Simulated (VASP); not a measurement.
Consider the following.

```xyz
63
Lattice="10.9371 0.0000 0.0000 0.0000 10.9371 0.0000 0.0000 0.0000 10.9371" Properties=species:S:1:pos:R:3 pbc="T T T"
Si     5.4685     0.0000     0.0000
Si     6.8357     1.3671     1.3671
Si     8.2028     2.7343     0.0000
Si     9.5699     4.1014     1.3671
Si     8.2028     0.0000     2.7343
Si     9.5699     1.3671     4.1014
Si     0.0000     0.0000     0.0000
Si     1.3671     1.3671     1.3671
Si     2.7343     2.7343     0.0000
Si     4.1014     4.1014     1.3671
Si     5.4685     5.4685     0.0000
Si     6.8357     6.8357     1.3671
Si     8.2028     8.2028     0.0000
Si     9.5699     9.5699     1.3671
Si     2.7343     0.0000     2.7343
Si     4.1014     1.3671     4.1014
Si     5.4364     2.7585     2.7264
Si     8.1954     5.4821     2.7366
Si     9.5699     6.8357     4.1014
Si     5.4685     0.0000     5.4685
Si     6.8357     1.3671     6.8357
Si     8.1836     2.7436     5.4419
Si     9.5699     4.1014     6.8357
Si     8.2028     0.0000     8.2028
Si     9.5699     1.3671     9.5699
Si     0.0000     5.4685     0.0000
Si     1.3671     6.8357     1.3671
Si     2.7343     8.2028     0.0000
Si     4.1014     9.5699     1.3671
Si     0.0000     2.7343     2.7343
Si     1.3671     4.1014     4.1014
Si     2.7343     5.4685     2.7343
Si     4.1014     6.8357     4.1014
Si     5.4685     8.2028     2.7343
Si     6.8357     9.5699     4.1014
Si     0.0000     0.0000     5.4685
Si     1.3671     1.3671     6.8357
Si     2.7343     2.7343     5.4685
Si     4.1014     4.1014     6.8357
Si     6.8357     6.8357     6.8357
Si     8.2028     8.2028     5.4685
Si     9.5699     9.5699     6.8357
Si     2.7343     0.0000     8.2028
Si     4.1014     1.3671     9.5699
Si     5.4685     2.7343     8.2028
Si     6.8357     4.1014     9.5699
Si     8.2028     5.4685     8.2028
Si     9.5699     6.8357     9.5699
Si     0.0000     8.2028     2.7343
Si     1.3671     9.5699     4.1014
Si     0.0000     5.4685     5.4685
Si     1.3671     6.8357     6.8357
Si     2.7343     8.2028     5.4685
Si     4.1014     9.5699     6.8357
Si     0.0000     2.7343     8.2028
Si     1.3671     4.1014     9.5699
Si     2.7343     5.4685     8.2028
Si     4.1014     6.8357     9.5699
Si     5.4685     8.2028     8.2028
Si     6.8357     9.5699     9.5699
Si     0.0000     8.2028     8.2028
Si     1.3671     9.5699     9.5699
N      5.4414     5.4846     5.4315
```
Cell charge -1.

Computed with PBE GGA, VASP's PBE PAW potentials (set 64) (plane waves; VASP). Settings: PREC = Normal, LREAL = Auto, ISYM = 0, NELECT = 254.0, EDIFF = 1E-5, 400 eV cut-off, 1×1×1 Γ-centred mesh, Gaussian smearing of 0.050 eV, potentials Si N. Starting moments (MAGMOM): 63*0.0317. The cell's moment is fixed (NUPDOWN = 2).

The cell is charged, with a uniform compensating background. The supercell is sampled at Γ alone, which is coarse: total energies, pressure and levels can be off, energies of defects by several tenths of an eV.

The ions are relaxed. Predict the relaxed structure.

```xyz
63
Lattice="10.9371 0.0000 0.0000 0.0000 10.9371 0.0000 0.0000 0.0000 10.9371" Properties=species:S:1:pos:R:3 pbc="T T T"
Si     5.4615    10.9314    10.9309
Si     6.8878     1.3562     1.3511
Si     8.2317     2.7127    10.8855
Si     9.5869     4.0691     1.3376
Si     8.2299    10.8960     2.7160
Si     9.5948     1.3369     4.0743
Si     0.0114    10.9332    10.9330
Si     1.4121     1.3627     1.3609
Si     2.7802     2.7479     0.0048
Si     4.1725     4.1141     1.4324
Si     5.4631     5.4833     0.0003
Si     6.8366     6.8053     1.4063
Si     8.1931     8.1685    10.9246
Si     9.5870     9.5232     1.3495
Si     2.7861     0.0132     2.7460
Si     4.1911     1.4530     4.1075
Si     5.6374     2.7784     2.7406
Si     8.1417     5.3236     2.6975
Si     9.4758     6.7479     4.0862
Si     5.4718     0.0119     5.4753
Si     6.8453     1.4094     6.8092
Si     8.1803     2.6990     5.3530
Si     9.4941     4.0860     6.7710
Si     8.1930    10.9230     8.1676
Si     9.5922     1.3456     9.5194
Si     0.0180     5.4753    10.9212
Si     1.4205     6.8028     1.4351
Si     2.7224     8.2101     0.0397
Si     4.1324     9.5206     1.4325
Si     0.0262     2.7194     2.7194
Si     1.3747     4.1014     4.0990
Si     2.8500     5.4743     2.8662
Si     4.2553     6.6898     4.4295
Si     5.4662     8.0947     2.8586
Si     6.8334     9.5649     4.1001
Si     0.0214    10.9188     5.4720
Si     1.4226     1.4365     6.7977
Si     2.8533     2.8706     5.4698
Si     4.2531     4.4309     6.6914
Si     6.5081     6.6970     6.6977
Si     8.0684     8.0841     5.4619
Si     9.5048     9.5120     6.7935
Si     2.7238     0.0455     8.2058
Si     4.1341     1.4331     9.5199
Si     5.4683     2.8600     8.0940
Si     6.8323     4.1038     9.5639
Si     8.0722     5.4645     8.0871
Si     9.5056     6.7968     9.5134
Si    10.9249     8.1497     2.7463
Si     1.3920     9.5490     4.1046
Si    10.9088     5.4571     5.4572
Si     1.3288     6.8532     6.8465
Si     2.7440     8.1838     5.4854
Si     4.0702     9.5974     6.8526
Si    10.9336     2.7481     8.1537
Si     1.3904     4.1054     9.5509
Si     2.7375     5.4926     8.1802
Si     4.0671     6.8612     9.5870
Si     5.4330     8.2011     8.1932
Si     6.8325     9.5545     9.5563
Si    10.8877     8.2048     8.2014
Si     1.3614     9.5713     9.5681
N      5.1281     5.8182     5.8194
```
Cell charge -1. The cell ends with 2.00 μB, on the first 30 sites 0.02 0.00 0.00 0.01 0.00 0.01 0.00 0.00 0.00 0.01 0.00 0.02 0.01 0.00 0.00 0.00 0.00 0.10 0.00 0.00 0.01 0.15 0.00 0.01 0.00 0.03 0.01 0.00 0.01 0.00 μB.

How much energy does the relaxation gain?

The energy (σ→0) changes by -43.8 meV/atom, in 31 ionic steps.

The cell is a supercell with a defect, built from Si (diamond): N_Si-vac_Si, charge -1.
